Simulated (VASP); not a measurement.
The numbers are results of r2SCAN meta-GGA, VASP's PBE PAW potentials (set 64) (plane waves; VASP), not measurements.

Input for VASP

**POSCAR**
```
NbN
1
    2.9720500000     0.0000000000     0.0000000000
   -1.4860250000     2.5738710000     0.0000000000
    0.0000000000     0.0000000000     2.8996700000
Nb N
1 1
Direct
  0.6666670000   0.3333330000   0.5000000000
  0.3333330000   0.6666670000   0.0000000000
```

KPOINTS:
```
Automatic mesh
0
Gamma
13 13 11
0 0 0
```

INCAR:
```
SYSTEM = NbN
PREC = Accurate
ENCUT = 520
EDIFF = 1E-6
NELM = 100
ALGO = Normal
LREAL = .FALSE.
LASPH = .TRUE.
ISMEAR = 1
SIGMA = 0.1
METAGGA = R2SCAN
LMIXTAU = .TRUE.
LMAXMIX = 4
LWAVE = .FALSE.
LCHARG = .FALSE.
IBRION = 2
ISIF = 3
NSW = 60
EDIFFG = -0.01
```

POTCAR, in this order: Nb_sv N (PBE.64 set). Program: vasp_std.

Output of the run:

OUTCAR:
```
 ion  position               nearest neighbor table
   1  0.667  0.333  0.500-   2 2.25   2 2.25   2 2.25   2 2.25   2 2.25   2 2.25
   2  0.333  0.667  0.000-   1 2.25   1 2.25   1 2.25   1 2.25   1 2.25   1 2.25
  LATTYP: Found a hexagonal cell.
 ALAT       =     2.9720500000
 C/A-ratio  =     0.9756464393
 Subroutine PRICEL returns:
 Original cell was already a primitive cell.
 Subroutine GETGRP returns: Found 12 space group operations
The static configuration has the point symmetry D_3h.
The dynamic configuration has the point symmetry D_3h.
 Subroutine INISYM returns: Found 12 space group operations
 Subroutine IBZKPT returns following result:
 Found    126 irreducible k-points:

 Following reciprocal coordinates:
            Coordinates               Weight
  0.000000  0.000000  0.000000      1.000000
  0.076923  0.000000  0.000000      6.000000
  0.153846  0.000000  0.000000      6.000000
  0.230769  0.000000  0.000000      6.000000
  0.307692  0.000000  0.000000      6.000000
  0.384615 -0.000000  0.000000      6.000000
  0.461538  0.000000  0.000000      6.000000
  0.076923  0.076923  0.000000      6.000000
  0.153846  0.076923  0.000000     12.000000
  0.230769  0.076923  0.000000     12.000000
  0.307692  0.076923  0.000000     12.000000
  0.384615  0.076923  0.000000     12.000000
  0.461538  0.076923  0.000000      6.000000
  0.153846  0.153846  0.000000      6.000000
  0.230769  0.153846  0.000000     12.000000
  0.307692  0.153846  0.000000     12.000000
  0.384615  0.153846  0.000000     12.000000
  0.230769  0.230769  0.000000      6.000000
  0.307692  0.230769  0.000000     12.000000
  0.384615  0.230769  0.000000      6.000000
  0.307692  0.307692  0.000000      6.000000
  0.000000  0.000000  0.090909      2.000000
  0.076923  0.000000  0.090909     12.000000
  0.153846  0.000000  0.090909     12.000000
  0.230769  0.000000  0.090909     12.000000
  0.307692  0.000000  0.090909     12.000000
  0.384615 -0.000000  0.090909     12.000000
  0.461538  0.000000  0.090909     12.000000
  0.076923  0.076923  0.090909     12.000000
  0.153846  0.076923  0.090909     24.000000
  0.230769  0.076923  0.090909     24.000000
  0.307692  0.076923  0.090909     24.000000
  0.384615  0.076923  0.090909     24.000000
  0.461538  0.076923  0.090909     12.000000
  0.153846  0.153846  0.090909     12.000000
  0.230769  0.153846  0.090909     24.000000
  0.307692  0.153846  0.090909     24.000000
  0.384615  0.153846  0.090909     24.000000
  0.230769  0.230769  0.090909     12.000000
  0.307692  0.230769  0.090909     24.000000
   k-points           NKPTS =    126   k-points in BZ     NKDIM =    126   number of bands    NBANDS=     13
   number of dos      NEDOS =    301   number of ions     NIONS =      2
   total plane-waves  NPLWV =  13824
   dimension x,y,z NGX =    24 NGY =   24 NGZ =   24
   dimension x,y,z NGXF=    48 NGYF=   48 NGZF=   48
   ions per type =               1   1
   PREC   = accura    normal or accurate (medium, high low for compatibility)
   ISTART =      0    job   : 0-new  1-cont  2-samecut
   ICHARG =      2    charge: 1-file 2-atom 10-const
   ISPIN  =      1    spin polarized calculation?
   LNONCOLLINEAR =      F non collinear calculations
   LSORBIT =      F    spin-orbit coupling
   INIWAV =      1    electr: 0-lowe 1-rand  2-diag
   ENCUT  =  520.0 eV  38.22 Ry    6.18 a.u.   5.53  5.53  5.39*2*pi/ulx,y,z
   NELM   =    100;   NELMIN=  2; NELMDL= -5     # of ELM steps
   EDIFF  = 0.1E-05   stopping-criterion for ELM
   LREAL  =      F    real-space projection
   NLSPLINE    = F    spline interpolate recip. space projectors
...
```

File OSZICAR:
```
       N       E                     dE             d eps       ncg     rms          rms(c)
DAV:   1     0.152271518681E+03    0.15227E+03   -0.10930E+04  3276   0.150E+03
DAV:   2    -0.330327322461E+02   -0.18530E+03   -0.17934E+03  3821   0.527E+02
DAV:   3    -0.466663262690E+02   -0.13634E+02   -0.13379E+02  6209   0.109E+02
DAV:   4    -0.471018390220E+02   -0.43551E+00   -0.43495E+00  3972   0.166E+01
DAV:   5    -0.471279478788E+02   -0.26109E-01   -0.26102E-01  5854   0.344E+00    0.133E+01
DAV:   6    -0.362452990930E+02    0.10883E+02   -0.10508E+01  5504   0.428E+01    0.327E+00
DAV:   7    -0.366501955207E+02   -0.40490E+00   -0.51019E-01  3714   0.902E+00    0.179E+00
DAV:   8    -0.363803998804E+02    0.26980E+00   -0.45455E-01  3826   0.854E+00    0.727E-01
DAV:   9    -0.366978090963E+02   -0.31741E+00   -0.21432E-01  3651   0.600E+00    0.392E-01
DAV:  10    -0.367008995806E+02   -0.30905E-02   -0.13136E-02  5377   0.128E+00    0.323E-01
DAV:  11    -0.367012169297E+02   -0.31735E-03   -0.97210E-04  3998   0.291E-01    0.226E-01
DAV:  12    -0.367005970831E+02    0.61985E-03   -0.17030E-03  3497   0.479E-01    0.614E-02
DAV:  13    -0.367009817364E+02   -0.38465E-03   -0.78388E-04  3571   0.281E-01    0.235E-02
DAV:  14    -0.367011031668E+02   -0.12143E-03   -0.64103E-05  5359   0.916E-02    0.165E-02
DAV:  15    -0.367010839894E+02    0.19177E-04   -0.12798E-05  4833   0.382E-02    0.521E-03
DAV:  16    -0.367011108419E+02   -0.26852E-04   -0.43239E-06  3524   0.236E-02    0.344E-03
DAV:  17    -0.367011034311E+02    0.74107E-05   -0.22311E-06  3133   0.169E-02    0.102E-03
DAV:  18    -0.367011091927E+02   -0.57616E-05   -0.25833E-07  1748   0.714E-03    0.867E-04
DAV:  19    -0.367011075167E+02    0.16761E-05   -0.55786E-08  1698   0.370E-03    0.359E-04
DAV:  20    -0.367011072844E+02    0.23223E-06   -0.43184E-08  1693   0.271E-03
   1 F= -.36701107E+02 E0= -.36701046E+02  d E =-.367011E+02
       N       E                     dE             d eps       ncg     rms          rms(c)
DAV:   1    -0.371454851209E+02   -0.44438E+00   -0.20398E+01  3356   0.687E+01    0.626E+00
DAV:   2    -0.367100482056E+02    0.43544E+00   -0.13021E+00  3953   0.175E+01    0.226E+00
DAV:   3    -0.366244800088E+02    0.85568E-01   -0.53978E-01  5334   0.894E+00    0.114E+00
DAV:   4    -0.366466754101E+02   -0.22195E-01   -0.36746E-02  4190   0.269E+00    0.638E-01
DAV:   5    -0.366533160636E+02   -0.66407E-02   -0.83601E-03  5575   0.786E-01    0.396E-01
DAV:   6    -0.366576036786E+02   -0.42876E-02   -0.12919E-02  5610   0.105E+00    0.165E-01
DAV:   7    -0.366574262869E+02    0.17739E-03   -0.29075E-03  3968   0.596E-01    0.820E-02
DAV:   8    -0.366576738529E+02   -0.24757E-03   -0.94158E-04  3339   0.375E-01    0.297E-02
DAV:   9    -0.366578251890E+02   -0.15134E-03   -0.13270E-04  3550   0.141E-01    0.106E-02
DAV:  10    -0.366578007307E+02    0.24458E-04   -0.14089E-05  6162   0.333E-02    0.709E-03
DAV:  11    -0.366578112038E+02   -0.10473E-04   -0.30039E-06  3264   0.204E-02    0.287E-03
DAV:  12    -0.366578061456E+02    0.50583E-05   -0.83071E-07  1688   0.117E-02    0.192E-03
DAV:  13    -0.366578077063E+02   -0.15608E-05   -0.14849E-07  1673   0.690E-03    0.107E-03
DAV:  14    -0.366578073489E+02    0.35741E-06   -0.33441E-08  1678   0.307E-03
   2 F= -.36657807E+02 E0= -.36657689E+02  d E =0.432999E-01
       N       E                     dE             d eps       ncg     rms          rms(c)
DAV:   1    -0.369244516452E+02   -0.26664E+00   -0.97693E+00  3396   0.481E+01    0.382E+00
DAV:   2    -0.367373582304E+02    0.18709E+00   -0.73544E-01  4154   0.122E+01    0.165E+00
DAV:   3    -0.366986601615E+02    0.38698E-01   -0.26859E-01  5646   0.622E+00    0.654E-01
DAV:   4    -0.367064041358E+02   -0.77440E-02   -0.17219E-02  4124   0.171E+00    0.316E-01
DAV:   5    -0.367090186380E+02   -0.26145E-02   -0.38070E-03  5801   0.646E-01    0.256E-01
DAV:   6    -0.367109121739E+02   -0.18935E-02   -0.45726E-03  5658   0.562E-01    0.968E-02
DAV:   7    -0.367107768518E+02    0.13532E-03   -0.13015E-03  4217   0.415E-01    0.485E-02
DAV:   8    -0.367110773460E+02   -0.30049E-03   -0.30956E-04  3656   0.236E-01    0.318E-02
DAV:   9    -0.367110660989E+02    0.11247E-04   -0.21654E-05  3903   0.628E-02    0.693E-03
DAV:  10    -0.367110894791E+02   -0.23380E-04   -0.25911E-06  3313   0.220E-02    0.465E-03
DAV:  11    -0.367110797620E+02    0.97172E-05   -0.13514E-06  1819   0.156E-02    0.118E-03
DAV:  12    -0.367110840173E+02   -0.42553E-05   -0.39192E-07  1683   0.811E-03    0.576E-04
DAV:  13    -0.367110834442E+02    0.57309E-06   -0.73875E-08  1678   0.425E-03
   3 F= -.36711083E+02 E0= -.36710955E+02  d E =-.997616E-02
       N       E                     dE             d eps       ncg     rms          rms(c)
DAV:   1    -0.367111025965E+02   -0.18579E-04   -0.74251E-04  3376   0.416E-01    0.344E-02
DAV:   2    -0.367110849789E+02    0.17618E-04   -0.51752E-05  3932   0.105E-01    0.136E-02
DAV:   3    -0.367110857065E+02   -0.72752E-06   -0.19276E-05  5718   0.537E-02    0.607E-03
DAV:   4    -0.367110843851E+02    0.13213E-05   -0.11085E-06  1752   0.150E-02    0.277E-03
DAV:   5    -0.367110859131E+02   -0.15280E-05   -0.21790E-07  1643   0.707E-03    0.274E-03
DAV:   6    -0.367110845483E+02    0.13648E-05   -0.44938E-07  1664   0.582E-03    0.131E-03
DAV:   7    -0.367110872005E+02   -0.26522E-05   -0.33817E-07  1638   0.800E-03    0.431E-04
DAV:   8    -0.367110865950E+02    0.60559E-06   -0.94541E-08  1638   0.442E-03
   4 F= -.36711087E+02 E0= -.36710957E+02  d E =-.997931E-02
```

### OUTCAR
```
------------------------ aborting loop because EDIFF is reached ----------------------------------------
  FORCE on cell =-STRESS in cart. coord.  units (eV):
  Direction    XX          YY          ZZ          XY          YZ          ZX
  --------------------------------------------------------------------------------------
  Total       -0.0082316     -0.0082316      0.0187909      0.0000000     -0.0000000      0.0000000
  in kB       -0.6071866     -0.6071867      1.3860779      0.0000000     -0.0000000      0.0000000
  external PRESSURE =       0.0572348 kB  Pullay stress =       0.0000000 kB
  volume of cell :       21.72
      direct lattice vectors                 reciprocal lattice vectors
     2.953127060  0.000000000  0.000000000     0.338624102  0.195504702  0.000000000
    -1.476563530  2.557483249 -0.000000000     0.000000000  0.391009404 -0.000000000
    -0.000000000  0.000000000  2.875909663     0.000000000  0.000000000  0.347716068
 POSITION                                       TOTAL-FORCE (eV/Angst)
 -----------------------------------------------------------------------------------
      1.47657      0.85249      1.43795         0.000000     -0.000000      0.000000
     -0.00000      1.70499     -0.00000        -0.000000      0.000000      0.000000
 -----------------------------------------------------------------------------------
    total drift:                               -0.001622      0.000939      0.000000
  FREE ENERGIE OF THE ION-ELECTRON SYSTEM (eV)
  ---------------------------------------------------
  free  energy   TOTEN  =       -36.7110865950 eV

  energy  without entropy=      -36.7106967085  energy(sigma->0) =      -36.71095663

 reached required accuracy - stopping structural energy minimisation
```
(Selected blocks of OUTCAR.)

**CONTCAR**
```
NbN
   1.00000000000000
     2.9531270600535460    0.0000000000000000    0.0000000000000000
    -1.4765635300267730    2.5574832494970701   -0.0000000000000000
    -0.0000000000000000    0.0000000000000000    2.8759096631401269
  Nb              N
     1     1
Direct
     0.6666669999999968    0.3333330000000032    0.5000000000000000
     0.3333330000000032    0.6666669999999968    0.0000000000000000
```

Energy and stress use the plane-wave basis of the starting cell.

The structure comes from a computed database's NbN entry (P-6m2); how it stands against other phases isn't given here. This run relaxes it. Symmetry was kept, so distortions that lower it aren't found.
